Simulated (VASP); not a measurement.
Level of theory: PBE GGA, VASP's PBE PAW potentials (set 64) (plane waves; VASP).

Input for VASP

**POSCAR**
```
LiBr(100) slab
52.0420160
  0.0747901342   0.0000000000   0.0000000000
  0.0000000000   0.0747901342   0.0000000000
  0.0000000000   0.0000000000   0.4999999975
Li Br
4 4
Cartesian
  0.0000000000   0.0373950671   0.1742529753
  0.0373950671   0.0000000000   0.2206512013
  0.0000000000   0.0373950671   0.2793487961
  0.0373950671   0.0000000000   0.3257470222
  0.0000000000   0.0373950671   0.2237719486
  0.0373950671   0.0000000000   0.1691198875
  0.0000000000   0.0373950671   0.3308801099
  0.0373950671   0.0000000000   0.2762280489
```

**INCAR**
```
SYSTEM = LiBr(100) slab
PREC = Normal; ENCUT = 450; LREAL = .FALSE.
LASPH = .TRUE.
EDIFF = 1E-6; NELM = 100; NELMIN = 4
ALGO = Normal; LMAXMIX = 4
ISMEAR = 0; SIGMA = 0.05
GGA = PE
LWAVE = .FALSE.; LCHARG = .FALSE.; LORBIT = 11
LVHAR = .TRUE.
DIPOL = 0.5 0.5 0.5
LDIPOL = .TRUE.; IDIPOL = 3
```

KPOINTS:
```
Regular mesh
0
gamma
 5 5 1
```

POTCAR, in this order: Li_sv Br (PBE.64 set). Program: vasp_std. Read from the step before: WAVECAR.

The resulting files:

OUTCAR:
```
 ion  position               nearest neighbor table
   1  0.000  0.500  0.349-   5 2.58
   2  0.500  0.000  0.441-   6 2.68
   3  0.000  0.500  0.559-   7 2.68
   4  0.500  0.000  0.651-   8 2.58
   5  0.000  0.500  0.448-   1 2.58
   6  0.500  0.000  0.338-   2 2.68
   7  0.000  0.500  0.662-   3 2.68
   8  0.500  0.000  0.552-   4 2.58
  LATTYP: Found a simple tetragonal cell.
 ALAT       =     3.8922293626
 C/A-ratio  =     6.6853737137
 Subroutine PRICEL returns:
 Original cell was already a primitive cell.
 Subroutine GETGRP returns: Found 16 space group operations
The static configuration has the point symmetry D_2d.
 The point group associated with its full space group is D_4h.
The dynamic configuration has the point symmetry D_2d.
 Subroutine INISYM returns: Found 16 space group operations
 Subroutine IBZKPT returns following result:
 Found      6 irreducible k-points:

 Following reciprocal coordinates:
            Coordinates               Weight
  0.000000  0.000000  0.000000      1.000000
  0.200000  0.000000  0.000000      4.000000
  0.400000  0.000000  0.000000      4.000000
  0.200000  0.200000  0.000000      4.000000
  0.400000  0.200000  0.000000      8.000000
  0.400000  0.400000  0.000000      4.000000
   k-points           NKPTS =      6   k-points in BZ     NKDIM =      6   number of bands    NBANDS=     25
   number of dos      NEDOS =    301   number of ions     NIONS =      8
   total plane-waves  NPLWV =  56000
   dimension x,y,z NGX =    20 NGY =   20 NGZ =  140
   dimension x,y,z NGXF=    40 NGYF=   40 NGZF=  280
   ions per type =               4   4
   PREC   = normal    normal or accurate (medium, high low for compatibility)
   ISTART =      1    job   : 0-new  1-cont  2-samecut
   ICHARG =      0    charge: 1-file 2-atom 10-const
   ISPIN  =      1    spin polarized calculation?
...
```

**OSZICAR**
```
       N       E                     dE             d eps       ncg     rms          rms(c)
DAV:   1    -0.264365376573E+02   -0.26437E+02   -0.15728E-05   398   0.236E-02    0.352E-03
DAV:   2    -0.264365372135E+02    0.44383E-06   -0.27022E-06   325   0.964E-03    0.298E-03
DAV:   3    -0.264365371558E+02    0.57651E-07   -0.32676E-07   309   0.348E-03    0.214E-03
DAV:   4    -0.264365371434E+02    0.12418E-07   -0.16440E-07   276   0.253E-03
   1 F= -.26436537E+02 E0= -.26436537E+02  d E =-.636814E-17
```

**OUTCAR**
```
------------------------ aborting loop because EDIFF is reached ----------------------------------------
  FORCE on cell =-STRESS in cart. coord.  units (eV):
  Direction    XX          YY          ZZ          XY          YZ          ZX
  --------------------------------------------------------------------------------------
  Total       -1.3233473     -1.3233473     -0.1539998      0.0000000      0.0000000     -0.0000000
  in kB       -5.3785283     -5.3785283     -0.6259070      0.0000000      0.0000000     -0.0000000
  external PRESSURE =      -3.7943212 kB  Pullay stress =       0.0000000 kB
  volume of cell :      394.20
      direct lattice vectors                 reciprocal lattice vectors
     3.892229363  0.000000000  0.000000000     0.256922166  0.000000000  0.000000000
     0.000000000  3.892229363  0.000000000     0.000000000  0.256922166  0.000000000
     0.000000000  0.000000000 26.021007868     0.000000000  0.000000000  0.038430487
 POSITION                                       TOTAL-FORCE (eV/Angst)
 -----------------------------------------------------------------------------------
      0.00000      1.94611      9.06848         0.000000      0.000000     -0.023727
      1.94611      0.00000     11.48313        -0.000000      0.000000      0.012005
      0.00000      1.94611     14.53787        -0.000000      0.000000     -0.012005
      1.94611      0.00000     16.95253        -0.000000     -0.000000      0.023727
      0.00000      1.94611     11.64554        -0.000000      0.000000      0.017054
      1.94611      0.00000      8.80134        -0.000000      0.000000     -0.011112
      0.00000      1.94611     17.21967         0.000000      0.000000      0.011112
      1.94611      0.00000     14.37546         0.000000      0.000000     -0.017054
 -----------------------------------------------------------------------------------
    total drift:                                0.000000      0.000000      0.000000
  FREE ENERGIE OF THE ION-ELECTRON SYSTEM (eV)
  ---------------------------------------------------
  free  energy   TOTEN  =       -26.4365371434 eV

  energy  without entropy=      -26.4365371434  energy(sigma->0) =      -26.43653714

 total charge

# of ion       s       p       d       tot
------------------------------------------
    1        2.004   0.031   0.000   2.035
    2        2.004   0.031   0.000   2.036
    3        2.004   0.031   0.000   2.036
    4        2.004   0.031   0.000   2.035
    5        1.602   3.312   0.005   4.919
    6        1.601   3.297   0.004   4.902
    7        1.601   3.297   0.004   4.902
    8        1.602   3.312   0.005   4.919
--------------------------------------------------
tot         14.422  13.343   0.017  27.783
```
(Selected blocks of OUTCAR.)

At this cut-off the stress carries a Pulay error, which pulls relaxed volumes low.

The cell is a thin slab with vacuum, built from LiBr (rock salt): (100) face.
